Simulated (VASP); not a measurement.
Data:

```
CELL_PARAMETERS angstrom
      0.00000     3.16078     3.16078
      3.16078     0.00000     3.16078
      3.16078     3.16078     0.00000
ATOMIC_POSITIONS crystal
  Mg 0.25000 0.25000 0.25000
  Mg 0.72627 0.77373 0.77373
  Si 0.00000 0.00000 0.00000
```

Method: PBEsol GGA, VASP's PBE PAW potentials (set 64) (plane waves; VASP 6.6.1). Numerical set-up: 480 eV cut-off, 6×6×6 Γ-centred mesh, Gaussian smearing of 0.050 eV, potentials Mg Si.

**Question.** Estimate the energy per atom (σ→0), largest force, band gap (on the k-mesh) with the smallest direct gap where there is one.

**Answer.** 
```json
{
 "band gap (on the k-mesh)": "none (metal, semimetal or under 0.01 eV)",
 "energy per atom (σ→0)": "-3200 meV/atom",
 "largest_force": "0.649 eV/Å"
}
```

Total energies compare only between runs with the same potentials, cut-off and functional.

The compound is Mg2Si in the antifluorite structure. This cell was strained or had an atom moved on purpose.
